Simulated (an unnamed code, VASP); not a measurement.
# Cross-check of Ge37H28 (Ge wire along [100], 37 atoms a period, H-terminated) between VASP and the unnamed code

One calculation is typed for both programs; each brings its own data sets. How far apart do they land? The cell is taken from a series of runs on this material, whose earlier steps may have relaxed, scaled, displaced or heated it; both programs get it as it stands.

Method: plane waves, with VASP 6.6.1 beside it; PBE, in the unnamed code.

## Step 1: The structure

The cell holds 65 atoms: 37 Ge and 28 H. Its edges and angles: a = 20.121 Å, b = 20.121 Å, c = 5.795 Å, α = 90.0°, β = 90.0°, γ = 90.0°. Vacuum lies along a and b. The structure's axis is c.

## Step 2: unnamed code: single point, PBE

The unnamed code runs on its PAW soft_1 files.

With cell and atoms fixed, the geometry can't cause a difference; cores, projectors, grids and the points listed under the comparison can.

The input, input.yaml:

```yaml
crystal:
  lattice:
    - [20.121, 0.0, 0.0]
    - [0.0, 20.121, 0.0]
    - [0.0, 0.0, 5.7950343643]
  atoms:
    - { symbol: Ge, position: [0.217335232, 0.500008271, 0.0] }
    - { symbol: Ge, position: [0.357903081, 0.357903081, 0.004630488] }
    - { symbol: Ge, position: [0.357903081, 0.642113461, 0.995369512] }
    - { symbol: Ge, position: [0.500008271, 0.217335232, 0.0] }
    - { symbol: Ge, position: [0.500008271, 0.500008271, 0.0] }
    - { symbol: Ge, position: [0.500008271, 0.78268131, 0.0] }
    - { symbol: Ge, position: [0.642113461, 0.357903081, 0.995369512] }
    - { symbol: Ge, position: [0.642113461, 0.642113461, 0.004630488] }
    - { symbol: Ge, position: [0.78268131, 0.500008271, 0.0] }
    - { symbol: H, position: [0.242217287, 0.242217287, 0.107569755] }
    - { symbol: H, position: [0.757799255, 0.757799255, 0.107569755] }
    - { symbol: H, position: [0.17143593, 0.456341608, 0.151000902] }
    - { symbol: H, position: [0.456341608, 0.17143593, 0.151000902] }
    - { symbol: H, position: [0.543674934, 0.828580612, 0.151000902] }
    - { symbol: H, position: [0.828580612, 0.543674934, 0.151000902] }
    - { symbol: Ge, position: [0.287379178, 0.287379178, 0.258611634] }
    - { symbol: Ge, position: [0.286649825, 0.571613914, 0.24703605] }
    - { symbol: Ge, position: [0.428915244, 0.428915244, 0.25166007] }
    - { symbol: Ge, position: [0.428402628, 0.713366716, 0.24703605] }
    - { symbol: Ge, position: [0.571613914, 0.286649825, 0.24703605] }
    - { symbol: Ge, position: [0.571101298, 0.571101298, 0.25166007] }
    - { symbol: Ge, position: [0.713366716, 0.428402628, 0.24703605] }
    - { symbol: Ge, position: [0.712637364, 0.712637364, 0.258611634] }
    - { symbol: H, position: [0.158060787, 0.385405161, 0.414900006] }
    - { symbol: H, position: [0.188548598, 0.701001005, 0.295907644] }
    - { symbol: H, position: [0.299015537, 0.811467944, 0.295907644] }
    - { symbol: H, position: [0.385405161, 0.158060787, 0.414900006] }
    - { symbol: H, position: [0.61461138, 0.841955754, 0.414900006] }
    - { symbol: H, position: [0.701001005, 0.188548598, 0.295907644] }
    - { symbol: H, position: [0.811467944, 0.299015537, 0.295907644] }
    - { symbol: H, position: [0.841955754, 0.61461138, 0.414900006] }
    - { symbol: Ge, position: [0.217507407, 0.350045866, 0.530467883] }
    - { symbol: Ge, position: [0.217507407, 0.649970676, 0.469532117] }
    - { symbol: Ge, position: [0.350045866, 0.217507407, 0.530467883] }
    - { symbol: Ge, position: [0.357004223, 0.500008271, 0.5] }
    - { symbol: Ge, position: [0.350045866, 0.782509135, 0.469532117] }
    - { symbol: Ge, position: [0.500008271, 0.357004223, 0.5] }
    - { symbol: Ge, position: [0.500008271, 0.643012318, 0.5] }
    - { symbol: Ge, position: [0.649970676, 0.217507407, 0.469532117] }
    - { symbol: Ge, position: [0.643012318, 0.500008271, 0.5] }
    - { symbol: Ge, position: [0.649970676, 0.782509135, 0.530467883] }
    - { symbol: Ge, position: [0.782509135, 0.350045866, 0.469532117] }
    - { symbol: Ge, position: [0.782509135, 0.649970676, 0.530467883] }
    - { symbol: H, position: [0.188548598, 0.299015537, 0.704092356] }
    - { symbol: H, position: [0.158060787, 0.61461138, 0.585099994] }
    - { symbol: H, position: [0.299015537, 0.188548598, 0.704092356] }
    - { symbol: H, position: [0.385405161, 0.841955754, 0.585099994] }
    - { symbol: H, position: [0.61461138, 0.158060787, 0.585099994] }
    - { symbol: H, position: [0.701001005, 0.811467944, 0.704092356] }
    - { symbol: H, position: [0.841955754, 0.385405161, 0.585099994] }
    - { symbol: H, position: [0.811467944, 0.701001005, 0.704092356] }
    - { symbol: Ge, position: [0.286649825, 0.428402628, 0.75296395] }
    - { symbol: Ge, position: [0.287379178, 0.712637364, 0.741388366] }
    - { symbol: Ge, position: [0.428402628, 0.286649825, 0.75296395] }
    - { symbol: Ge, position: [0.428915244, 0.571101298, 0.74833993] }
    - { symbol: Ge, position: [0.571101298, 0.428915244, 0.74833993] }
    - { symbol: Ge, position: [0.571613914, 0.713366716, 0.75296395] }
    - { symbol: Ge, position: [0.712637364, 0.287379178, 0.741388366] }
    - { symbol: Ge, position: [0.713366716, 0.571613914, 0.75296395] }
    - { symbol: H, position: [0.17143593, 0.543674934, 0.848999098] }
    - { symbol: H, position: [0.456341608, 0.828580612, 0.848999098] }
    - { symbol: H, position: [0.543674934, 0.17143593, 0.848999098] }
    - { symbol: H, position: [0.828580612, 0.456341608, 0.848999098] }
    - { symbol: H, position: [0.242217287, 0.757799255, 0.892430245] }
    - { symbol: H, position: [0.757799255, 0.242217287, 0.892430245] }
kpoints:
  mp_grid: { grid: [1, 1, 14] }
  band_path: { path: ["Γ", Z], npoints: 90 }
scf:
  occupations: { method: fermi_dirac, width: 0.05 }
hamiltonian:
  xc: pbe
  pseudopotentials: { kind: paw, paw: { folder: soft_1 } }
output:
  dos: { e_range: [-5, 4] }
  write_potential: true
  write_density: true
  volumetric_format: npy
```

Command:

```sh
dft run input.yaml --threads 16 --pin off --max-ram 61440MiB --backend cuda --events-out ev --progress --plain --runs-dir out --max-vram 78GiB
```

Numbers of over 12 decimals in the logs are rounded to 6 here.

The program printed:

```text
Engine: dft, aarch64-unknown-linux-gnu
Pseudopotentials: kind: paw
Pseudopotential: Ge, paw, valence charge 14, recommended cutoff 420 eV (normal), soft_1/Ge.paw
Pseudopotential: H, paw, valence charge 1, recommended cutoff 420 eV (normal), soft_1/H.paw
Functional definition: PBE
  parameter kappa = 0.804
  parameter beta = 0.066725
  exchange = pbe_x(kappa = kappa, mu = beta*pi^2/3)
  correlation = pbe_c(beta = beta)
[...]
Crystal: 65 atoms, lattice volume = 2346.147 Å³
Basis set: ecut = 420 eV, 45899 PW (Γ)
Bands: 338, of which v1, the nominal top of the filled ones, is band 273 counted from 1 (272 counted from 0)
Symmetry: 8 space group operations
Space group: P-42m (ITA 111), of the structure as read, at distance tolerance 1.3e-4 Å
k-points: 8 of 14
Non-local potential: Ge, projectors of the file, l = 0: 2, l = 1: 2, l = 2: 3, l = 3: 1
Non-local potential: H, projectors of the file, l = 0: 2, l = 1: 1
PAW form: soft (Blöchl's): semilocal exchange-correlation on the pseudo side does not see the compensation charge
PAW one-centre angular grid: Ge, 590 points (default); XC on 64 Gauss nodes
PAW one-centre angular grid: H, 110 points (default); XC on 64 Gauss nodes
Initial density: superposition of atomic densities (neutral atoms: chi_scale 0, normalization atom)
Initial wavefunctions: pseudopotential atomic-orbital guess
[...]
Functional: x = pbe(κ = 0.804, μ = 0.219515), c = pbe(β = 0.066725)
SCF iter   1: F=—  HF=-159359.553722 eV  |F-HF|=—  |Δ(HF+E_count)|=         —  Δρ=3.71e-2  dr2=2.70e1  ethr=3.10e-3  ⟨swp⟩=6.0  Hψ=10169  notcnv=0  defer=167
preconditioner: auto → Resta (q_TF=auto, 2.140 Å⁻¹)  ε∞=1.7  [insulator: Δε(μ)=1.828 eV  Ē_g=21.869 eV  σ=0.050 eV  W_gap=1.00  n_scr=362 (ndim 8)  ℏωp=17.9 eV  f_vac=0.486  D(μ)=0.00/eV (n_scr^D=0)  ε∞_Penn≈1.7  vacuum switching on, ρ_ref=3.5e-2 e/Å³]
SCF iter   2: F=—  HF=-159354.109536 eV  |F-HF|=—  |Δ(HF+E_count)|=    5.44e0  Δρ=1.67e-2  dr2=7.19e0  ethr=3.10e-3  ⟨swp⟩=2.9  Hψ=3644  notcnv=0  defer=437
SCF iter   3: F=—  HF=-159355.731249 eV  |F-HF|=—  |Δ(HF+E_count)|=    1.62e0  Δρ=8.26e-3  dr2=2.37e1  ethr=1.32e-3  ⟨swp⟩=3.4  Hψ=4739  notcnv=0  defer=438  recentre
SCF iter   4: F=—  HF=-159352.600167 eV  |F-HF|=—  |Δ(HF+E_count)|=    3.13e0  Δρ=2.11e-3  dr2=2.06e-1  ethr=1.32e-3  ⟨swp⟩=3.0  Hψ=3465  notcnv=0  defer=405
SCF iter   5: F=—  HF=-159352.598420 eV  |F-HF|=—  |Δ(HF+E_count)|=   1.75e-3  Δρ=1.06e-3  dr2=1.45e-2  ethr=3.77e-5  ⟨swp⟩=2.0  Hψ=3562  notcnv=0  defer=413
SCF iter   6: F=—  HF=-159352.605893 eV  |F-HF|=—  |Δ(HF+E_count)|=   7.47e-3  Δρ=2.65e-4  dr2=1.72e-3  ethr=2.66e-6  ⟨swp⟩=2.0  Hψ=4467  notcnv=0  defer=413
[...]
SCF iter   9: F=—  HF=-159352.606589 eV  |F-HF|=—  |Δ(HF+E_count)|=   1.21e-5  Δρ=7.24e-6  dr2=2.84e-6  ethr=2.32e-9  ⟨swp⟩=2.0  Hψ=4321  notcnv=0  defer=413
SCF iter  10: F=—  HF=-159352.606589 eV  |F-HF|=—  |Δ(HF+E_count)|=   1.48e-7  Δρ=2.16e-6  dr2=1.37e-7  ethr=5.21e-10  ⟨swp⟩=2.0  Hψ=4463  notcnv=0  defer=413
SCF iter  11: F=-159352.606589 eV  HF=-159352.606589 eV  |F-HF|=7.77e-9  |Δ(HF+E_count)|=   3.02e-8  Δρ=8.47e-7  dr2=1.08e-8  ethr=1.83e-11  ⟨swp⟩=13.1  Hψ=11373  notcnv=0
SCF 1 converged in 11 iterations: F = -159352.606589 eV  dr2 = 1.08e-8
  greatest PAW one-centre occupation: 0.998 electrons in one spin orbital (limit 2), on the Ge atom at site 40 (counted from 0), in its partial waves of l = 2
NSCF: frozen V_eff on 91 k-points
[...]
SCF converged after 11 iterations
[...]
k-point 7: bands = ["-24.2699", "-24.2654", "-24.2654", "-24.2626", "-24.2576", "-24.2576", "-24.2551", "-24.2536", "-24.2530", "-24.2507", "-24.2507", "-24.2409", "-24.2392", "-24.2349", "-24.2349", "-24.2240", "-24.2240", "-24.2237", "-24.2217", "-24.2162", "-24.2156", "-24.2136", "-24.2136", "-24.2011", "-24.1975", "-24.1886", "-24.1886", "-24.1865", "-24.1818", "-24.1818", "-24.1814", "-24.1794", "-24.1776", "- [...]
```

Run time: 22 s. Hardware: 1 × NVIDIA GB200 (shared by up to 2 runs) with 16 threads of Arm Neoverse V2, shared host; peak memory 3.3 GiB.

Reading the cycles: dr2 is the Hartree energy of the density residual (eV), the measure of convergence; HF is the Harris–Foulkes estimate of the energy, which meets the free energy F at convergence.

## Step 3: VASP: single point, PBE

The same cell, functional, mesh and smearing now go to VASP, with its own data sets.

Lines of VASP's logs that name or quote its potential files are left out.

The input, INCAR:

```
SYSTEM = Ge37H28
PREC = Accurate
ENCUT = 410
EDIFF = 1E-06
NELM = 120
ISMEAR = -1
SIGMA = 0.05
LREAL = Auto
ALGO = Normal
GGA = PE
NBANDS = 320
LORBIT = 11
LWAVE = .FALSE.
LCHARG = .FALSE.
ISIF = 2
LASPH = .TRUE.
GGA_COMPAT = .FALSE.
EFERMI = MIDGAP
KPAR = 8
```

The input, POSCAR:

```
Ge37H28
1.0
   20.1210000000      0.0000000000      0.0000000000
    0.0000000000     20.1210000000      0.0000000000
    0.0000000000      0.0000000000      5.7950343643
Ge H
37 28
Direct
    0.2173352320      0.5000082710      0.0000000000
    0.3579030810      0.3579030810      0.0046304880
    0.3579030810      0.6421134610      0.9953695120
    0.5000082710      0.2173352320      0.0000000000
    0.5000082710      0.5000082710      0.0000000000
    0.5000082710      0.7826813100      0.0000000000
    0.6421134610      0.3579030810      0.9953695120
    0.6421134610      0.6421134610      0.0046304880
    0.7826813100      0.5000082710      0.0000000000
    0.2873791780      0.2873791780      0.2586116340
    0.2866498255      0.5716139140      0.2470360500
    0.4289152440      0.4289152440      0.2516600700
    0.4284026280      0.7133667165      0.2470360500
    0.5716139140      0.2866498255      0.2470360500
    0.5711012980      0.5711012980      0.2516600700
    0.7133667165      0.4284026280      0.2470360500
    0.7126373640      0.7126373640      0.2586116340
    0.2175074070      0.3500458660      0.5304678830
    0.2175074070      0.6499706760      0.4695321170
    0.3500458660      0.2175074070      0.5304678830
    0.3570042235      0.5000082710      0.5000000000
    0.3500458660      0.7825091350      0.4695321170
    0.5000082710      0.3570042235      0.5000000000
    0.5000082710      0.6430123185      0.5000000000
    0.6499706760      0.2175074070      0.4695321170
    0.6430123185      0.5000082710      0.5000000000
    0.6499706760      0.7825091350      0.5304678830
    0.7825091350      0.3500458660      0.4695321170
    0.7825091350      0.6499706760      0.5304678830
    0.2866498255      0.4284026280      0.7529639500
    0.2873791780      0.7126373640      0.7413883660
    0.4284026280      0.2866498255      0.7529639500
    0.4289152440      0.5711012980      0.7483399300
    0.5711012980      0.4289152440      0.7483399300
    0.5716139140      0.7133667165      0.7529639500
    0.7126373640      0.2873791780      0.7413883660
    0.7133667165      0.5716139140      0.7529639500
    0.2422172870      0.2422172870      0.1075697550
    0.7577992550      0.7577992550      0.1075697550
    0.1714359300      0.4563416080      0.1510009020
    0.4563416080      0.1714359300      0.1510009020
    0.5436749340      0.8285806120      0.1510009020
    0.8285806120      0.5436749340      0.1510009020
    0.1580607875      0.3854051615      0.4149000060
    0.1885485980      0.7010010050      0.2959076440
    0.2990155370      0.8114679440      0.2959076440
    0.3854051615      0.1580607875      0.4149000060
    0.6146113805      0.8419557545      0.4149000060
    0.7010010050      0.1885485980      0.2959076440
    0.8114679440      0.2990155370      0.2959076440
    0.8419557545      0.6146113805      0.4149000060
    0.1885485980      0.2990155370      0.7040923560
    0.1580607875      0.6146113805      0.5850999940
    0.2990155370      0.1885485980      0.7040923560
    0.3854051615      0.8419557545      0.5850999940
    0.6146113805      0.1580607875      0.5850999940
    0.7010010050      0.8114679440      0.7040923560
    0.8419557545      0.3854051615      0.5850999940
    0.8114679440      0.7010010050      0.7040923560
    0.1714359300      0.5436749340      0.8489990980
    0.4563416080      0.8285806120      0.8489990980
    0.5436749340      0.1714359300      0.8489990980
    0.8285806120      0.4563416080      0.8489990980
    0.2422172870      0.7577992550      0.8924302450
    0.7577992550      0.2422172870      0.8924302450
```

The input, KPOINTS:

```
Automatic mesh
0
Gamma
1 1 14
0 0 0
```

Potentials, in the order of the species: Ge_d and H (PBE family, release 64).

Command:

```sh
mpirun -np 8 vasp_std
```

The program printed:

```text
[banner, memory and clock lines left out]
running    8 mpi-ranks, on    1 nodes
[...]
|                                                                             |
|           W    W    AA    RRRRR   N    N  II  N    N   GGGG   !!!           |
|           W    W   A  A   R    R  NN   N  II  NN   N  G    G  !!!           |
|           W    W  A    A  R    R  N N  N  II  N N  N  G       !!!           |
|           W WW W  AAAAAA  RRRRR   N  N N  II  N  N N  G  GGG   !            |
|           WW  WW  A    A  R   R   N   NN  II  N   NN  G    G                |
|           W    W  A    A  R    R  N    N  II  N    N   GGGG   !!!           |
|                                                                             |
|     For optimal performance we recommend to set                             |
|       NCORE = 2 up to number-of-cores-per-socket                            |
|     NCORE specifies how many cores store one orbital (NPAR=cpu/NCORE).      |
|     This setting can greatly improve the performance of VASP for DFT.       |
|     The default, NCORE=1 might be grossly inefficient on modern             |
|     multi-core architectures or massively parallel machines. Do your        |
|     Unfortunately you need to use the default for GW and RPA                |
|     calculations (for HF NCORE is supported but not extensively tested      |
|     yet).                                                                   |
|                                                                             |

 LDA part: xc-table for (Slater+PW92), standard interpolation
 POSCAR, INCAR and KPOINTS ok, starting setup
[...]
entering main loop
       N       E                     dE             d eps       ncg     rms          rms(c)
DAV:   1     0.685355707804E+04    0.68536E+04   -0.22685E+05  5568   0.274E+03
DAV:   2     0.122577191368E+04   -0.56278E+04   -0.54799E+04  6248   0.666E+02
DAV:   3    -0.115098244032E+03   -0.13409E+04   -0.12891E+04  6584   0.237E+02
DAV:   4    -0.257555163617E+03   -0.14246E+03   -0.14099E+03  6056   0.857E+01
[...]
DAV:  24    -0.255534179625E+03   -0.14845E-04   -0.17267E-06  3680   0.158E-02    0.668E-04
DAV:  25    -0.255534182196E+03   -0.25715E-05   -0.90981E-07  3520   0.693E-03    0.531E-04
DAV:  26    -0.255534182516E+03   -0.31908E-06   -0.50533E-07  3496   0.406E-03
   1 F= -.25553418E+03 E0= -.25553418E+03  d E =-.851885E-08
```

OUTCAR, selected parts (step 3):

```text
  Total       -3.8702209     -3.8702209     -3.8191472      0.0000000      0.0000000      0.0000000
  in kB       -2.6429637     -2.6429637     -2.6080856      0.0000000      0.0000000      0.0000000
  external PRESSURE =      -2.6313376 kB  Pullay stress =       0.0000000 kB

 POSITION                                       TOTAL-FORCE (eV/Angst)
 -----------------------------------------------------------------------------------
      4.37300     10.06067      0.00000        -0.023726     -0.000000     -0.000000
      7.20137      7.20137      0.02683         0.001321      0.001321     -0.003538
      7.20137     12.91996      5.76820         0.001321     -0.001321      0.003538
     10.06067      4.37300      0.00000        -0.000000     -0.023726     -0.000000
     10.06067     10.06067      0.00000        -0.000000     -0.000000     -0.000000
     10.06067     15.74833      0.00000        -0.000000      0.023726     -0.000000
     12.91996      7.20137      5.76820        -0.001321      0.001321      0.003538
     12.91996     12.91996      0.02683        -0.001321     -0.001321     -0.003538
     15.74833     10.06067      0.00000         0.023726     -0.000000     -0.000000
      5.78236      5.78236      1.49866        -0.008126     -0.008126     -0.016612
      5.76768     11.50144      1.43158        -0.002940      0.002223     -0.002503
      8.63020      8.63020      1.45838         0.000431      0.000431      0.004127
      8.61989     14.35365      1.43158        -0.002223      0.002940     -0.002503
     11.50144      5.76768      1.43158         0.002223     -0.002940     -0.002503
[...]
-----------------------------------------------------------------------------------
    total drift:                               -0.000041     -0.000041      0.000003

  FREE ENERGIE OF THE ION-ELECTRON SYSTEM (eV)
  ---------------------------------------------------
  free  energy   TOTEN  =      -255.5341825155 eV

  energy  without entropy=     -255.5341825070  energy(sigma->0) =     -255.53418251

[... 2 further parts left out ...]
```

The gap is read on the k-mesh alone, so it is an upper bound where the band edges lie off the mesh.

## Step 4: Comparison

Known differences besides the potentials themselves: the cutoff is 420 eV in the unnamed code and 410 eV in VASP (PREC = Accurate, projectors in real space). Total energies have different zeros and are not compared.

The two programs side by side:

| quantity | unnamed code | VASP | difference |
| --- | --- | --- | --- |
| gap on the k mesh (eV) | 1.845 | 1.848 | -0.004 |

A gap on the mesh is an upper bound, since the band edges may lie between its points.

## Step 5: Summary of results

| Property | Result |
| --- | --- |
| difference in gap on the k mesh (single point, PBE) | -0.0038 eV |

**Reading.** The difference in gap on the k mesh is -0.0038 eV (single point, PBE), within the 0.08 eV picked in this series as the mark of a large difference. How closely two codes agree says nothing of how well the functional describes the real material.

[Lines on the potential files, build, host, timing and source positions are cut from VASP's logs without a mark.]

[Logs are printed without paths, hosts, clocks, repeated set-up lines and the standing remarks that a program may print on its own settings, such as how far it seeks lower states.]

[Hosts, paths, dates, database ids (printed as entryN), source tags and the programs' standing remarks are cut or masked in the printed files.]

[VASP runs that did not converge can be left out without a line of their own.]
